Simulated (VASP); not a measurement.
All values below come from PBEsol GGA, VASP's PBE PAW potentials (set 64) (plane waves; VASP). For the first row: Numerical set-up: 400 eV cut-off, 9×9×9 Γ-centred mesh, tetrahedra with Blöchl corrections, potentials Ge_d Pt.

```tsv
system	energy (eV/atom)
Ge2Pt (relaxed from the Al2Cu structure, space group I4/mcm)	-5.8336
Ge (diamond)	-4.9367
Pt (fcc)	-6.9625
```

The references are the elements' solids at the same level; no temperature or zero-point terms are added. Spin-orbit coupling is left out. The Ge2Pt cell is hypothetical: the Al2Cu structure was filled with Ge and Pt and relaxed, and it isn't the structure in which the real compound crystallizes.

What is the formation energy per atom of Ge$_{2}$Pt in this hypothetical structure?

The references average (4×(-4.9367) + 2×(-6.9625))/6 = -5.6120 eV, so the formation energy is -5.8336 − (-5.6120) = -0.222 eV/atom.
